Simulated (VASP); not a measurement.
OSZICAR of a VASP run on a hypothetical cubic Sn3Pd (space group Pm-3m):

File OSZICAR:
```
       N       E                     dE             d eps       ncg     rms          rms(c)
DAV:   1     0.399694257710E+03    0.39969E+03   -0.22965E+04  2254   0.231E+03
DAV:   2    -0.432794832638E+02   -0.44297E+03   -0.43505E+03  2205   0.585E+02
DAV:   3    -0.103732559181E+03   -0.60453E+02   -0.59483E+02  2534   0.190E+02
DAV:   4    -0.106138055490E+03   -0.24055E+01   -0.23977E+01  2445   0.426E+01
DAV:   5    -0.106231565852E+03   -0.93510E-01   -0.93488E-01  3316   0.782E+00    0.564E+00
DAV:   6    -0.983698251724E+02    0.78617E+01   -0.37922E+00  2296   0.247E+01    0.338E+00
DAV:   7    -0.967137591393E+02    0.16561E+01   -0.43963E-01  2233   0.604E+00    0.218E+00
DAV:   8    -0.966903265206E+02    0.23433E-01   -0.30138E-01  2373   0.310E+00    0.865E-01
DAV:   9    -0.966869747367E+02    0.33518E-02   -0.11405E-01  2254   0.208E+00    0.326E-01
DAV:  10    -0.967509428267E+02   -0.63968E-01   -0.13371E-01  2240   0.223E+00    0.292E-01
DAV:  11    -0.967651560756E+02   -0.14213E-01   -0.11936E-02  2331   0.681E-01    0.137E-01
DAV:  12    -0.967645567619E+02    0.59931E-03   -0.18956E-03  2443   0.377E-01    0.629E-02
DAV:  13    -0.967643061014E+02    0.25066E-03   -0.97395E-04  2324   0.204E-01    0.386E-02
DAV:  14    -0.967654878214E+02   -0.11817E-02   -0.46305E-04  2282   0.132E-01    0.229E-02
DAV:  15    -0.967656880760E+02   -0.20025E-03   -0.88602E-04  2289   0.184E-01    0.217E-02
DAV:  16    -0.967656742050E+02    0.13871E-04   -0.46352E-05  2450   0.413E-02    0.159E-02
DAV:  17    -0.967658527556E+02   -0.17855E-03   -0.94738E-05  2275   0.611E-02    0.740E-03
DAV:  18    -0.967658712614E+02   -0.18506E-04   -0.11603E-05  2366   0.215E-02    0.265E-03
DAV:  19    -0.967658732036E+02   -0.19423E-05   -0.14085E-06  2115   0.966E-03    0.143E-03
DAV:  20    -0.967658730987E+02    0.10490E-06   -0.71225E-08  1547   0.246E-03    0.124E-03
DAV:  21    -0.967658741506E+02   -0.10519E-05   -0.47372E-08  1351   0.199E-03    0.108E-03
DAV:  22    -0.967658760226E+02   -0.18720E-05   -0.18489E-07  1770   0.238E-03    0.205E-04
DAV:  23    -0.967658757877E+02    0.23494E-06   -0.17309E-08  1225   0.111E-03    0.172E-04
DAV:  24    -0.967658758070E+02   -0.19349E-07   -0.28120E-09  1253   0.486E-04
   1 F= -.96765876E+02 E0= -.96765876E+02  d E =0.000000E+00
       N       E                     dE             ncg
       N       E                     dE             ncg
```

Question: Which electronic solver shows in the log?

Answer: It is blocked Davidson (ALGO = Normal, or the opening steps of other solvers). The INCAR had ALGO = Normal.

Question: Can the final energy be trusted as converged?

Answer: Self-consistency was reached. It stopped with EDIFF = 1E-7, NELM = 100 (r2SCAN meta-GGA, plane waves, VASP's PBE PAW potentials (set 64)).

The structure started from an entry of the Crystallography Open Database listed as Sn3Pd (Pm-3m, a = 3.976 Å). Relaxing it first changed the volume by +46 %, far too much for a measured cell of this composition. The entry's lattice constant fits Pd3Sn, so its two elements are most likely swapped, and the cell computed here is a hypothetical one.
